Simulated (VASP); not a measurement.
Method: PBE GGA, VASP's PBE PAW potentials (set 64) (plane waves; VASP).

Input for VASP

POSCAR:
```
Si2Mo
1
   -1.6335320000     1.6335320000     3.9846940000
    1.6335320000    -1.6335320000     3.9846940000
    1.6335320000     1.6335320000    -3.9846940000
Si Mo
2 1
Direct
  0.6645700000   0.6645700000   0.0000000000
  0.3354300000   0.3354300000   0.0000000000
  0.0000000000   0.0000000000   0.0000000000
```

### INCAR
```
! general
SYSTEM =Si2Mo
PREC   =Accurate
ENCUT  =180   ! plane-wave cut-off (eV)
LREAL  =.FALSE.
LASPH  =.TRUE.   ! aspherical one-centre terms

! electronic loop
EDIFF  =1E-6
NELM   =100   ! most electronic steps
ALGO   =Normal   ! blocked Davidson
LMAXMIX=4   ! l cut-off of mixed one-centre charges

! smearing
ISMEAR =1   ! Methfessel-Paxton
SIGMA  =0.5   ! width (eV)

! functional
GGA    =PE   ! PBE

! ions
ISIF   =2   ! forces and stress, cell fixed

! output
LWAVE  =.FALSE.
LCHARG =.FALSE.
```

**KPOINTS**
```
K-points
0
G
3 3 3
0.5 0.5 0.5
```

POTCAR, in this order: Si Mo_sv (PBE.64 set). Program: vasp_std.

The run wrote:

**OSZICAR**
```
       N       E                     dE             d eps       ncg     rms          rms(c)
DAV:   1     0.188654777732E+02    0.18865E+02   -0.64551E+03   227   0.612E+02
DAV:   2    -0.234591472776E+02   -0.42325E+02   -0.41992E+02   250   0.161E+02
DAV:   3    -0.237734998258E+02   -0.31435E+00   -0.31286E+00   215   0.129E+01
DAV:   4    -0.237743103769E+02   -0.81055E-03   -0.81049E-03   229   0.678E-01
DAV:   5    -0.237743157965E+02   -0.54197E-05   -0.54205E-05   208   0.419E-02    0.265E+01
DAV:   6    -0.227290596134E+02    0.10453E+01   -0.11410E+01   215   0.208E+01    0.643E+00
DAV:   7    -0.225397442526E+02    0.18932E+00   -0.16898E+00   224   0.652E+00    0.561E+00
DAV:   8    -0.224954528219E+02    0.44291E-01   -0.17233E-01   208   0.342E+00    0.519E-01
DAV:   9    -0.224948337388E+02    0.61908E-03   -0.53472E-03   222   0.440E-01    0.284E-01
DAV:  10    -0.224947445717E+02    0.89167E-04   -0.64896E-04   208   0.207E-01    0.686E-02
DAV:  11    -0.224947377907E+02    0.67810E-05   -0.59969E-05   215   0.472E-02    0.300E-02
DAV:  12    -0.224947378217E+02   -0.31041E-07   -0.69391E-06   222   0.174E-02
   1 F= -.22494738E+02 E0= -.22503397E+02  d E =0.259784E-01
```

**OUTCAR**
```
------------------------ aborting loop because EDIFF is reached ----------------------------------------
  FORCE on cell =-STRESS in cart. coord.  units (eV):
  Direction    XX          YY          ZZ          XY          YZ          ZX
  --------------------------------------------------------------------------------------
  Total      -18.1211757    -18.1211757    -19.4537908      0.0000000      0.0000000     -0.0000000
  in kB     -682.6320806   -682.6320806   -732.8322347      0.0000000      0.0000000     -0.0000000
  external PRESSURE =    -699.3654653 kB  Pullay stress =       0.0000000 kB
  volume of cell :       42.53
      direct lattice vectors                 reciprocal lattice vectors
    -1.633532000  1.633532000  3.984694000     0.000000000  0.306085219  0.125480150
     1.633532000 -1.633532000  3.984694000     0.306085219  0.000000000  0.125480150
     1.633532000  1.633532000 -3.984694000     0.306085219  0.306085219  0.000000000
 POSITION                                       TOTAL-FORCE (eV/Angst)
 -----------------------------------------------------------------------------------
      0.00000      0.00000      5.29622         0.000000      0.000000     -0.122146
      0.00000      0.00000      2.67317        -0.000000     -0.000000      0.122146
      0.00000      0.00000      0.00000        -0.000000     -0.000000      0.000000
 -----------------------------------------------------------------------------------
    total drift:                               -0.000000      0.000000      0.000000
  FREE ENERGIE OF THE ION-ELECTRON SYSTEM (eV)
  ---------------------------------------------------
  free  energy   TOTEN  =       -22.4947378217 eV

  energy  without entropy=      -22.5207162644  energy(sigma->0) =      -22.50339730
```
(Selected blocks of OUTCAR.)

File OUTCAR:
```
 val. band max:       11.0012030612   @ k =  -0.1667   0.5000   0.1667

 cond. band min:      11.9203281897   @ k =  -0.1667  -0.1667   0.1667


 Fermi energy:        11.8801616423

 k-point     1 :       0.1667    0.1667    0.1667
  band No.  band energies     occupation
      1     -49.8469      2.00000
      2     -23.5498      2.00000
      3     -23.5393      2.00000
      4     -23.4692      2.00000
      5       1.4759      2.00000
      6       4.6105      2.00000
      7       5.9525      2.00000
      8       7.5915      2.00000
      9       8.6551      2.00000
     10       9.0394      2.00000
     11       9.5079      2.00000
     12      12.9578     -0.00938
     13      13.5262     -0.00003
     14      14.6350     -0.00000
     15      15.8379     -0.00000

 k-point     2 :      -0.1667    0.1667    0.1667
  band No.  band energies     occupation
      1     -49.8565      2.00000
      2     -23.5982      2.00000
      3     -23.4906      2.00000
      4     -23.4434      2.00000
      5       0.0277      2.00000
      6       4.6546      2.00000
      7       6.5442      2.00000
      8       7.9149      2.00000
      9       9.2768      2.00000
     10       9.5762      2.00000
     11       9.9998      2.00000
     12      13.0468     -0.00472
     13      13.4902     -0.00005
     14      15.0922     -0.00000
     15      15.8015     -0.00000

 k-point     3 :       0.5000    0.5000    0.1667
  band No.  band energies     occupation
      1     -49.8456      2.00000
      2     -23.5403      2.00000
      3     -23.4969      2.00000
      4     -23.4684      2.00000
      5       2.6232      2.00000
      6       2.9882      2.00000
      7       6.4808      2.00000
      8       6.9661      2.00000
      9       9.1364      2.00000
     10       9.2372      2.00000
     11       9.6404      2.00000
     12      12.4611     -0.06959
     13      12.8681     -0.01727
     14      13.5340     -0.00003
     15      17.2887     -0.00000
...
```

At this very low cut-off most of the large negative pressure is a Pulay error, which pulls relaxed volumes low. The printed band edges are no band gap: bands near the Fermi energy are partly filled, so the run is metallic, and the space between the edges comes from the few k-points.

The structure comes from a computed database's Si2Mo entry, with its cell scaled; how it stands against other phases isn't given here. The cell was not relaxed at this level. The k-mesh is coarse (spacing up to 0.91 per Å, 2π included), so the numbers may not be converged in it. The run is one of a series of settings (ENCUT = 180, ISMEAR = 1, SIGMA = 0.5, KPOINTS 3×3×3 Γ-centred mesh shifted by (0.5, 0.5, 0.5) against the base run), some of them coarse on purpose.
